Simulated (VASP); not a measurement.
Consider the following.

```
CELL_PARAMETERS angstrom
      0.00000     3.20782     3.20782
      3.20782     0.00000     3.20782
      3.20782     3.20782     0.00000
ATOMIC_POSITIONS crystal
  Cs 0.00000 0.00000 0.00000
  H  0.50000 0.50000 0.50000
```

Level of theory: PBE GGA, VASP's PBE PAW potentials (set 64) (plane waves; VASP 6.6.1). Settings: 400 eV cut-off, Gaussian smearing of 0.050 eV, potentials Cs_sv H.

Unless said otherwise, spin-orbit coupling is left out, though it shifts the bands of the heavy elements here.

Problem. Give the energies of bands 5 to 8 at the high-symmetry points, in eV from the valence-band maximum.

Solution. 
```json
[
 {"band": "5", "Γ": "-1.66", "X": "-1.10", "U": "-0.73", "L": "0.00", "W": "-0.69"},
 {"band": "6", "Γ": "5.22", "X": "3.23", "U": "3.50", "L": "2.33", "W": "4.23"},
 {"band": "7", "Γ": "5.22", "X": "5.64", "U": "4.87", "L": "4.79", "W": "4.23"},
 {"band": "8", "Γ": "5.22", "X": "7.90", "U": "6.27", "L": "4.79", "W": "5.24"}
]
```

The gap is direct, 2.33 eV, from the valence maximum at L to the conduction minimum at L.

The structure comes from a computed database's CsH entry (Fm-3m); how it stands against other phases isn't given here. It was relaxed first.
